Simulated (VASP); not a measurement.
Consider the following.

```
Ru
1.0
    1.35960    -2.35489     0.00000
    1.35960     2.35489     0.00000
    0.00000     0.00000     4.28559
Ru
2
Direct
  0.33333   0.66667   0.25000
  0.66667   0.33333   0.71500
```

Computed with PBE GGA, VASP's PBE PAW potentials (set 64) (plane waves; VASP). Settings: 480 eV cut-off, 14×14×8 Γ-centred mesh, first-order Methfessel-Paxton smearing of 0.10 eV, potentials Ru_pv.

Q: Give the force on each atom (eV/Å).

A: 
```json
[
 {"atom": "Ru1", "Fx": "0.000", "Fy": "0.000", "Fz": "-2.002"},
 {"atom": "Ru2", "Fx": "0.000", "Fy": "0.000", "Fz": "2.002"}
]
```

Q: Give the stress tensor in GPa (positive for a compressed cell).

A: 
```
 2.77   0.00   0.00
 0.00   2.77   0.00
 0.00   0.00  10.00
```
The pressure is its mean diagonal, 5.18 GPa.

The compound is Ru in the hcp structure. This cell was strained or had an atom moved on purpose.
